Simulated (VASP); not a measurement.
Consider the following.

```xyz
2
Lattice="0.0000 3.2694 3.2694 3.2694 0.0000 3.2694 3.2694 3.2694 0.0000" Properties=species:S:1:pos:R:3 pbc="T T T"
Sn     0.0000     0.0000     0.0000
Sn     1.6347     1.6347     1.6347
```

All values below come from rev-vdW-DF2, VASP's PBE PAW potentials (set 64) (plane waves; VASP). Settings: 520 eV cut-off, 10×10×10 Γ-centred mesh, first-order Methfessel-Paxton smearing of 0.10 eV, potentials Sn_d.

Problem. Give the stress tensor in GPa (positive for a compressed cell).

Solution. 
```
1.22  0.00  0.00
0.00  1.22  0.00
0.00  0.00  1.22
```
The pressure is its mean diagonal, 1.22 GPa.

The compound is Sn in the diamond structure, grey tin, stable below 13 °C. This cell is one point of a volume scan, at 0.97 of the reference volume.
